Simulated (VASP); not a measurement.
Here is the system:

```
Li2S
1.0
    0.00000     2.84158     2.84158
    2.84158     0.00000     2.84158
    2.84158     2.84158     0.00000
Li S
2 1
Direct
  0.25000   0.25000   0.25000
  0.75000   0.75000   0.75000
  0.00000   0.00000   0.00000
```

Computed with r2SCAN meta-GGA, VASP's PBE PAW potentials (set 64) (plane waves; VASP). Run with 600 eV cut-off, 6×6×6 Γ-centred mesh, Gaussian smearing of 0.050 eV, potentials Li_sv S.

Energy and stress use the plane-wave basis of the starting cell.

Question: The ions, cell shape and volume at an external pressure of 20.0 GPa are relaxed. Which structure does the run end with?

Answer: 
```
Li2S
1.0
    0.00000     2.59599     2.59599
    2.59599     0.00000     2.59599
    2.59599     2.59599     0.00000
Li S
2 1
Direct
  0.25000   0.25000   0.25000
  0.75000   0.75000   0.75000
  0.00000   0.00000   0.00000
```
Space group Fm-3m (225), at a tolerance of 0.03 Å.

Question: How do energy and volume change from the first to the last step?

Answer: The energy (σ→0) changes by +178.9 meV/atom and the volume by -23.8 %, in 3 ionic steps.

The compound is Li2S in the antifluorite structure. This run relaxes it under an external pressure of 20 GPa. Symmetry was kept, so distortions that lower it aren't found.
